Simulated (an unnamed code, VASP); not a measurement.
# Cross-check of Pd (linear Pd chain, spacing 2.395 A) between VASP and the unnamed code

One calculation is typed for both programs; each brings its own data sets and cutoff. How far apart do they land?

Main program and level: unnamed code; plane waves, with VASP 6.6.1 beside it; single point at PBE.

### 1. Set-up

The cell holds 1 atom: 1 Pd. Cell: a = 12.000 Å, b = 12.000 Å, c = 2.395 Å, α = 90.0°, β = 90.0°, γ = 90.0°. As first built, before any earlier steps moved the atoms: model lattice. Vacuum lies along a and b. The structure's axis is c.

As a file:

```cif
data_structure
_symmetry_space_group_name_H-M 'P 1'
_symmetry_Int_Tables_number 1
_cell_length_a 12.0000
_cell_length_b 12.0000
_cell_length_c 2.3950
_cell_angle_alpha 90.000
_cell_angle_beta 90.000
_cell_angle_gamma 90.000
_cell_volume 344.88
loop_
_atom_site_label
_atom_site_type_symbol
_atom_site_fract_x
_atom_site_fract_y
_atom_site_fract_z
_atom_site_occupancy
Pd1 Pd 0.50000 0.50000 0.00000 1
```

### 2. VASP: single point, PBE

With cell and atoms fixed, the geometry can't cause a difference; cores, projectors, grids and the points listed under the comparison can.

Lines of VASP's logs that name or quote its potential files are left out.

Contents of INCAR:

```
SYSTEM = Pd
PREC = Normal
ENCUT = 350
EDIFF = 1E-06
NELM = 150
ISMEAR = 1
SIGMA = 0.1
LREAL = .FALSE.
ALGO = Normal
GGA = PE
NBANDS = 11
ISPIN = 2
MAGMOM = 1.03
LMAXMIX = 4
LORBIT = 11
LWAVE = .FALSE.
LCHARG = .FALSE.
KPAR = 2
AMIX = 0.2
BMIX = 1E-04
AMIX_MAG = 0.8
BMIX_MAG = 1E-04
NUPDOWN = 1.03
```

Contents of POSCAR:

```
Pd
1.0
   12.0000000000      0.0000000000      0.0000000000
    0.0000000000     12.0000000000      0.0000000000
    0.0000000000      0.0000000000      2.3950000000
Pd
1
Direct
    0.5000000000      0.5000000000      0.0000000000
```

Contents of KPOINTS:

```
Automatic mesh
0
Gamma
1 1 25
0 0 0
```

Potentials, in the order of the species: Pd (PBE family, release 64).

On the command line:

```sh
mpirun -np 2 vasp_std
```

Numbers of over 12 decimals in the logs are rounded to 6 here.

The program printed:

```text
[banner, memory and clock lines left out]
running    2 mpi-ranks, on    1 nodes
 distrk:  each k-point on    1 cores,    2 groups
 distr:  one band on    1 cores,    1 groups

 POSCAR found type information on POSCAR Pd
 POSCAR found :  1 types and       1 ions
 LDA part: xc-table for (Slater+PW92), standard interpolation
 POSCAR, INCAR and KPOINTS ok, starting setup
 FFT: planning ... GRIDC
 FFT: planning ... GRID_SOFT
 FFT: planning ... GRID
 WAVECAR not read
 entering main loop
       N       E                     dE             d eps       ncg     rms          rms(c)
DAV:   1     0.657372174492E+02    0.65737E+02   -0.21071E+03   572   0.400E+02
DAV:   2     0.187506858428E+01   -0.63862E+02   -0.56433E+02  1039   0.710E+01
DAV:   3    -0.260544138387E+01   -0.44805E+01   -0.42341E+01   685   0.353E+01
DAV:   4    -0.267999744073E+01   -0.74556E-01   -0.42941E-01   672   0.391E+00
DAV:   5    -0.268453811060E+01   -0.45407E-02   -0.45403E-02   708   0.771E-01    0.438E+00
DAV:   6    -0.268399292848E+01    0.54518E-03   -0.14794E-02   647   0.894E-01    0.316E+00
DAV:   7    -0.266120891956E+01    0.22784E-01   -0.11135E-02   608   0.685E-01    0.195E+00
DAV:   8    -0.265063267483E+01    0.10576E-01   -0.15620E-02   605   0.801E-01    0.319E-01
DAV:   9    -0.265083998748E+01   -0.20731E-03   -0.10996E-03   581   0.214E-01    0.187E-01
DAV:  10    -0.265066908753E+01    0.17090E-03   -0.20627E-04   653   0.893E-02    0.101E-01
DAV:  11    -0.265066038395E+01    0.87036E-05   -0.73242E-05   584   0.594E-02    0.210E-02
DAV:  12    -0.265067344929E+01   -0.13065E-04   -0.17520E-05   584   0.296E-02    0.628E-03
DAV:  13    -0.265067794480E+01   -0.44955E-05   -0.77155E-07   584   0.761E-03    0.413E-03
DAV:  14    -0.265067803058E+01   -0.85779E-07   -0.98240E-08   439   0.228E-03
   1 F= -.26506780E+01 E0= -.26496042E+01  d E =-.322144E-02  mag=     1.0300
```

Hardware: 2 MPI ranks of AMD EPYC 7R43 (Zen 3), shared host.

OUTCAR, selected parts (step 2):

```text
ion  position               nearest neighbor table
   1  0.500  0.500  0.000-

  LATTYP: Found a simple tetragonal cell.
 ALAT       =    12.0000000000
 C/A-ratio  =     0.1995833333

 Subroutine GETGRP returns: Found 16 space group operations
 (whereof 16 operations were pure point group operations)

The static configuration has the point symmetry D_4h.

 Found     13 irreducible k-points:

   k-points           NKPTS =     13   k-points in BZ     NKDIM =     13   number of bands    NBANDS=     11

   dimension x,y,z NGX =    56 NGY =   56 NGZ =   12
   dimension x,y,z NGXF=   112 NGYF=  112 NGZF=   24

   ENCUT  =  350.0 eV  25.72 Ry    5.07 a.u.  18.31 18.31  3.65*2*pi/ulx,y,z

   NELECT =      10.0000    total number of electrons

 k-points in reciprocal lattice and weights: Automatic mesh
   0.00000000  0.00000000  0.00000000       0.040
   0.00000000  0.00000000  0.04000000       0.080
   0.00000000  0.00000000  0.08000000       0.080
   0.00000000  0.00000000  0.12000000       0.080
   0.00000000  0.00000000  0.16000000       0.080
   0.00000000  0.00000000  0.20000000       0.080
   0.00000000  0.00000000  0.24000000       0.080
   0.00000000  0.00000000  0.28000000       0.080
   0.00000000  0.00000000  0.32000000       0.080
   0.00000000  0.00000000  0.36000000       0.080
   0.00000000  0.00000000  0.40000000       0.080
   0.00000000  0.00000000  0.44000000       0.080
   0.00000000  0.00000000  0.48000000       0.080

 average (electrostatic) potential at core
       1 -84.2745

 E-fermi :  -4.9058

 spin component 1
 k-point     1 :       0.0000    0.0000    0.0000
  band No.  band energies     occupation
    ...
      2      -6.3758      1.00000
      3      -6.3756      1.00000
      4      -5.6461      1.00000
      5      -4.8846      1.00000
      6      -4.8846      1.00000
      7      -1.6024      0.00000
      8      -1.6024      0.00000
      9       0.3220      0.00000
     10       1.0230      0.00000
     11       1.6212      0.00000

 k-point     2 :       0.0000    0.0000    0.0400
  band No.  band energies     occupation
    ...
      2      -6.3644      1.00000
      3      -6.3642      1.00000
      4      -5.6136      1.00000
      5      -4.9776      1.00000
      6      -4.9776      1.00000
      7      -1.5181      0.00000
      8      -1.5181      0.00000
      9       0.3633      0.00000
     10       1.0643      0.00000
     11       1.6698      0.00000

 k-point     3 :       0.0000    0.0000    0.0800
  band No.  band energies     occupation
    ...
      2      -6.3308      1.00000
      3      -6.3307      1.00000
      4      -5.5154      1.00000
      5      -5.2301      1.00000
      6      -5.2301      1.00000
      7      -1.2864      0.00000
      8      -1.2864      0.00000
      9       0.4872      0.00000
     10       1.1885      0.00000
     11       1.7941      0.00000

 k-point     4 :       0.0000    0.0000    0.1200
  band No.  band energies     occupation
    ...
      2      -6.2768      1.00000
      3      -6.2767      1.00000
      4      -5.5866      1.00000
      5      -5.5866      1.00000
      6      -5.3501      1.00000
      7      -0.9478      0.00000
      8      -0.9478      0.00000
      9       0.6938      0.00000
     10       1.3953      0.00000
     11       1.9974      0.00000

 k-point     5 :       0.0000    0.0000    0.1600
  band No.  band energies     occupation
    ...
      2      -6.2052      1.00000
      3      -6.2052      1.00000
      4      -5.9958      1.00000
      5      -5.9958      1.00000
      6      -5.1139      1.00000
      7      -0.5315      0.00000
      8      -0.5315      0.00000
      9       0.9831      0.00000
     10       1.6850      0.00000
     11       2.2822      0.00000

 k-point     6 :       0.0000    0.0000    0.2000
  band No.  band energies     occupation
    ...
      2      -6.4205      1.00000
      3      -6.4205      1.00000
      4      -6.1201      1.00000
      5      -6.1201      1.00000
      6      -4.7985      1.00000
      7      -0.0511      0.00000
      8      -0.0511      0.00000
      9       1.3551      0.00000
     10       2.0575      0.00000
     11       2.6483      0.00000

  Total       -0.1050361     -0.1050361      1.0062615      0.0000000     -0.0000000      0.0000000
  in kB       -0.4879565     -0.4879565      4.6746968      0.0000000     -0.0000000      0.0000000
  external PRESSURE =       1.2329279 kB  Pullay stress =       0.0000000 kB

  energy-cutoff  :      350.00
  volume of cell :      344.88
      direct lattice vectors                 reciprocal lattice vectors
    12.000000000  0.000000000  0.000000000     0.083333333  0.000000000  0.000000000
     0.000000000 12.000000000  0.000000000     0.000000000  0.083333333  0.000000000
     0.000000000  0.000000000  2.395000000     0.000000000  0.000000000  0.417536534

 POSITION                                       TOTAL-FORCE (eV/Angst)
 -----------------------------------------------------------------------------------
      6.00000      6.00000      0.00000         0.000000      0.000000      0.000000
 -----------------------------------------------------------------------------------
    total drift:                                0.000000      0.000000      0.000000

  FREE ENERGIE OF THE ION-ELECTRON SYSTEM (eV)
  ---------------------------------------------------
  free  energy   TOTEN  =        -2.6506780306 eV

  energy  without entropy=       -2.6474565920  energy(sigma->0) =       -2.64960422

 total charge
# of ion       s       p       d       tot
------------------------------------------
    1        0.459   0.156   8.589   9.203

 magnetization (x)
# of ion       s       p       d       tot
------------------------------------------
    1        0.155   0.017   0.707   0.879

[... 6 further parts left out ...]
```

### 3. The unnamed code: single point, PBE

The unnamed code runs on its default PAW (the set named soft_2) files.

The same cell, functional, mesh and smearing now go to the unnamed code, which takes its cutoff from its data sets.

Contents of input.yaml:

```yaml
crystal:
  lattice:
    - [12.0, 0.0, 0.0]
    - [0.0, 12.0, 0.0]
    - [0.0, 0.0, 2.395]
  atoms:
    - { symbol: Pd, position: [0.5, 0.5, 0.0], spin: 1.03 }
hamiltonian:
  xc: pbe
  pseudopotentials: { kind: paw }
magnetization:
  spin_polarized: true
  initial_magnetization: 1.03
  spin_locking: { lock_magnetization: hard }
kpoints:
  mp_grid: { grid: [1, 1, 25] }
scf:
  occupations: { method: methfessel_paxton, width: 0.1 }
  n_extra_bands: 6
output:
  forces: true
  eigenvalues: true
```

On the command line:

```sh
dft run input.yaml --threads 2 --pin off --max-ram 4608MiB --backend cpu --events-out ev --progress --plain --runs-dir out
```

The program printed:

```text
scf.n_extra_bands = 6 over 10 filled bands (N_el = 18.0): the run solves 16 bands
Engine: dft, aarch64-unknown-linux-gnu
Pseudopotentials: kind: paw
Pseudopotential: Pd, paw, valence charge 18, recommended cutoff 420 eV (normal), Pd.paw
Functional definition: PBE
  parameter kappa = 0.804
  parameter beta = 0.066725
  exchange = pbe_x(kappa = kappa, mu = beta*pi^2/3)
  correlation = pbe_c(beta = beta)
Crystal: 1 atoms, lattice volume = 344.880 Å³
Basis set: ecut = 420 eV, 6641 PW (Γ), exchange–correlation on 162×162×36 points (8 copies of the dense FFT grid, shifted against one another)
Bands: 16, of which v1, the nominal top of the filled ones, is band 9 counted from 1 (8 counted from 0)
Symmetry: 16 space group operations
Space group: P4/mmm (ITA 123), of the structure as read, at distance tolerance 7.0e-5 Å
Magnetic group: BNS 123.339 (UNI 999), of the structure as read, at distance tolerance 7.0e-5 Å
k-points: 13 of 25
Non-local potential: Pd, projectors of the file, l = 0: 2, l = 1: 2, l = 2: 2, l = 3: 1
PAW form: soft (Blöchl's): semilocal exchange-correlation on the pseudo side does not see the compensation charge
PAW one-centre angular grid: Pd, 590 points (default); XC on 64 Gauss nodes
Initial density: superposition of atomic densities (neutral atoms: chi_scale 0, normalization atom)
Starting moments: Σ|m| = 1.03 μB on 1 of 1 site
Initial wavefunctions: pseudopotential atomic-orbital guess
Functional: x = pbe(κ = 0.804, μ = 0.219515), c = pbe(β = 0.066725)
SCF iter   1: F=—  HF=-6971.237391 eV  |F-HF|=—  |Δ(HF+E_count)|=         —  Δρ=1.90e-2 (↑1.90e-2 ↓1.70e-2)  dr2=5.32e0  dr2_m=9.95e-2  M=1.030 μB ∫|m|=1.030 μB  β_m=0.30  ethr=3.10e-3  ⟨swp⟩=5.8  Hψ=2306  notcnv=0
preconditioner: auto → LDOS  [metal: Δε(μ)=0.034 eV  Ē_g=5.968 eV  σ=0.100 eV  W_gap=0.29  n_scr=36 (ndim 8)  ℏωp=6.3 eV  f_vac=0.867  D(μ)=4.67/eV (n_scr^D=24)]
spin=Collinear: LDOS preconditioning applied to the charge; magnetization (m = ρ↑ − ρ↓) channel mixes plain (no charge-response kernel on spin).
SCF iter   2: F=—  HF=-6970.608540 eV  |F-HF|=—  |Δ(HF+E_count)|=   6.29e-1  S|Δr|=    0.00e0  Δρ=9.83e-3 (↑9.83e-3 ↓9.69e-3)  dr2=1.70e0  dr2_m=5.00e-2  M=1.030 μB ∫|m|=1.030 μB  β_m=0.46  ethr=3.10e-3  ⟨swp⟩=2.2  Hψ=871  notcnv=0  defer=65
preconditioner: auto → Resta (q_TF=auto, 1.668 Å⁻¹)  ε∞=2.0  [insulator: Δε(μ)=0.316 eV  Ē_g=6.357 eV  σ=0.100 eV  W_gap=0.63  n_scr=36 (ndim 8)  ℏωp=6.3 eV  f_vac=0.864  D(μ)=3.14/eV (n_scr^D=20)  ε∞_Penn≈2.0  vacuum switching on, ρ_ref=2.9e-3 e/Å³]
spin=Collinear: Resta preconditioning applied to the charge; magnetization (m = ρ↑ − ρ↓) channel mixes plain (no charge-response kernel on spin).
SCF iter   3: F=—  HF=-6970.284131 eV  |F-HF|=—  |Δ(HF+E_count)|=   3.24e-1  S|Δr|=    0.00e0  Δρ=3.51e-3 (↑3.19e-3 ↓3.51e-3)  dr2=1.22e-1  dr2_m=1.87e-2  M=1.030 μB ∫|m|=1.030 μB  β_m=0.73  ethr=3.10e-3  ⟨swp⟩=2.6  Hψ=594  notcnv=0  defer=65
SCF iter   4: F=—  HF=-6970.283829 eV  |F-HF|=—  |Δ(HF+E_count)|=   3.02e-4  S|Δr|=    0.00e0  Δρ=2.26e-3 (↑8.07e-4 ↓2.26e-3)  dr2=1.29e-2  dr2_m=2.49e-3  M=1.030 μB ∫|m|=1.030 μB  β_m=0.71  ethr=6.76e-4  ⟨swp⟩=3.5  Hψ=842  notcnv=0  defer=65
SCF iter   5: F=—  HF=-6970.282001 eV  |F-HF|=—  |Δ(HF+E_count)|=   1.83e-3  S|Δr|=    0.00e0  Δρ=1.18e-3 (↑3.70e-4 ↓1.18e-3)  dr2=7.31e-3  dr2_m=5.58e-4  M=1.030 μB ∫|m|=1.030 μB  β_m=0.84  ethr=7.14e-5  ⟨swp⟩=2.6  Hψ=659  notcnv=0  defer=68
SCF iter   6: F=—  HF=-6970.280775 eV  |F-HF|=—  |Δ(HF+E_count)|=   1.23e-3  S|Δr|=    0.00e0  Δρ=4.77e-4 (↑6.97e-5 ↓4.77e-4)  dr2=5.82e-4  dr2_m=1.75e-4  M=1.030 μB ∫|m|=1.030 μB  β_m=0.75  ethr=4.06e-5  ⟨swp⟩=2.5  Hψ=581  notcnv=0  defer=68
SCF iter   7: F=—  HF=-6970.280706 eV  |F-HF|=—  |Δ(HF+E_count)|=   6.84e-5  S|Δr|=    0.00e0  Δρ=7.63e-5 (↑3.10e-5 ↓7.63e-5)  dr2=6.30e-6  dr2_m=8.54e-6  M=1.030 μB ∫|m|=1.030 μB  β_m=0.87  ethr=3.23e-6  ⟨swp⟩=1.8  Hψ=499  notcnv=0  defer=68
SCF iter   8: F=—  HF=-6970.280790 eV  |F-HF|=—  |Δ(HF+E_count)|=   8.35e-5  S|Δr|=    0.00e0  Δρ=1.89e-5 (↑1.77e-5 ↓1.89e-5)  dr2=8.45e-8  dr2_m=1.04e-6  M=1.030 μB ∫|m|=1.030 μB  β_m=0.93  ethr=5.56e-10  ⟨swp⟩=10.8  Hψ=2795  notcnv=0
SCF iter   9: F=—  HF=-6970.280791 eV  |F-HF|=—  |Δ(HF+E_count)|=   9.41e-7  S|Δr|=    0.00e0  Δρ=8.08e-6 (↑7.48e-6 ↓8.08e-6)  dr2=4.25e-8  dr2_m=1.57e-7  M=1.030 μB ∫|m|=1.030 μB  β_m=0.97  ethr=4.69e-10  ⟨swp⟩=7.3  Hψ=1906  notcnv=0
SCF iter  10: F=—  HF=-6970.280791 eV  |F-HF|=—  |Δ(HF+E_count)|=   1.52e-7  S|Δr|=    0.00e0  Δρ=1.07e-6 (↑6.13e-7 ↓1.07e-6)  dr2=6.42e-10  dr2_m=1.98e-9  M=1.030 μB ∫|m|=1.030 μB  β_m=0.98  ethr=2.36e-10  ⟨swp⟩=5.2  Hψ=1558  notcnv=0
SCF iter  11: F=-6970.280791 eV  HF=-6970.280791 eV  |F-HF|=4.55e-11  |Δ(HF+E_count)|=   1.52e-9  S|Δr|=    0.00e0  Δρ=1.30e-7 (↑3.32e-8 ↓1.30e-7)  dr2=9.11e-11  dr2_m=1.46e-11  M=1.030 μB ∫|m|=1.030 μB  ethr=3.56e-12  ⟨swp⟩=3.7  Hψ=1275  notcnv=0
SCF 1 converged in 11 iterations: F = -6970.280791 eV  dr2 = 9.11e-11
  greatest PAW one-centre occupation: 1.000 electrons in one spin orbital (limit 2), on the Pd atom at site 0 (counted from 0), in its partial waves of l = 0
this state was not tested for a lower state beside it, because cold or Methfessel-Paxton smearing, or corrected tetrahedra, fill the levels in a way that the test cannot read (fill_not_monotonic; see scf.lower_state_search)
SCF converged after 11 iterations
Magnetization: 1.0300 μB (9.5150 up, 8.4850 down)
Absolute magnetization: 1.0302 μB (∫|ρ↑−ρ↓|, with the PAW one-centre terms)
Spin contamination: 0.0005 ħ² per cell (⟨S²⟩ above its minimum at these occupations)
Per-site moments (μB) at R_I (Å): [(0.721482, 0.9879375)]
Free energy (F): -6970.280791 eV
Harris-Foulkes:  -6970.280791 eV  (|F-HF|=4.55e-11)
Internal energy: -6970.277137 eV  (E = F + TS)
E sigma→0 (E₀):  -6970.279877 eV
Entropy (-TS):   -0.003654 eV (-3.654 meV/atom)
Fermi energy:    -4.173191 (↑ -3.883781, ↓ -4.462600) eV
--- Per-component energies (eV) ---
  E_band       = -554.734764
  E_kinetic    = 515.101204
  E_local      = -7545.272690  (includes V_loc(G=0)·N_el)
  E_nonlocal   = 219.475827
  E_hartree    = 3398.252619
  E_xc         = -166.126870
  E_vxc        = -207.902213  (∫ρ·V_xc dr)
  E_paw        = -3752.204266  (= ΣΔE_a)
  E_vpaw       = -332.643168  (= ΣTr[D̂ρ^β])
  E_aug_tail   = 0.000210  (compensation charges beyond the density's cutoff)
  E_ewald      = 360.496830
  E_smearing   = -0.003654  (= −TS)
  E_closure    = 0.000000  (closes the sum)
  Σ components = -6970.280791   (vs F -6970.280791, Δ=0.00e0)
--- Forces (eV/Å), atoms counted from 1 ---
  atom   1  Pd     0.00000000     0.00000000     0.00000000
  max |Σ_I F_I| component: 4.04e-28 eV/Å
--- Band table (eV; the first three rows and the last of 26) ---
  k-point 0 ↑: bands = [... 5 lower, -5.9737, -5.9737, -5.2118, -4.4418, -4.4418, -1.1670, -1.1670, 0.7421, ... 3 higher]
  k-point 1 ↑: bands = [... 5 lower, -5.9624, -5.9624, -5.1792, -4.5348, -4.5348, -1.0830, -1.0830, 0.7834, ... 3 higher]
  k-point 2 ↑: bands = [... 5 lower, -5.9290, -5.9290, -5.0809, -4.7869, -4.7869, -0.8522, -0.8522, 0.9074, ... 3 higher]
  k-point 12 ↓: bands = [... 5 lower, -7.1964, -4.7537, -4.7537, -3.7428, 1.0840, 4.6971, 5.5261, 5.5261, ... 3 higher]
```

Elapsed: 8.6 s, on 2 threads of Arm Neoverse V1, shared host; peak memory 0.55 GiB; 16 s of CPU time.

In the SCF lines HF is the Harris–Foulkes energy and dr2 the Hartree energy of the density residual, in eV; the loop may stop once dr2 is under the threshold and the program's other checks hold. Hψ counts applications of the Hamiltonian.

### 4. Side by side

Known differences besides the PAW data sets themselves: the data sets hold 18 valence electrons in the unnamed code (default PAW (the set named soft_2) files) and 10 in VASP; the cutoff is 420 eV in the unnamed code and 350 eV in VASP (PREC = Normal); VASP leaves aspherical gradient terms in its spheres out (LASPH is not set), the unnamed code keeps them; site moments are counted in spheres of each program's own size. Total energies have different zeros and are not compared.

The two programs side by side:

| quantity | unnamed code | VASP | difference |
| --- | --- | --- | --- |
| total moment (μB) | 1.03 | 1.03 | 0.00 |
| moment on Pd1 (μB) | 0.72 | 0.88 | -0.16 |

### 5. Results

- difference in moment on Pd1 (single point, PBE): -0.16 μB

What this shows: The difference in moment on Pd1 is -0.16 μB (single point, PBE). How closely two codes agree says nothing of how well the functional describes the real material.

[Lines on the potential files, build, host, timing and source positions are cut from VASP's logs without a mark.]

[Logs are printed without paths, hosts, clocks, repeated set-up lines and the standing remarks that a program may print on its own settings, such as how far it seeks lower states.]

[Hosts, paths, dates, database ids (printed as entryN), source tags and the programs' standing remarks are cut or masked in the printed files.]
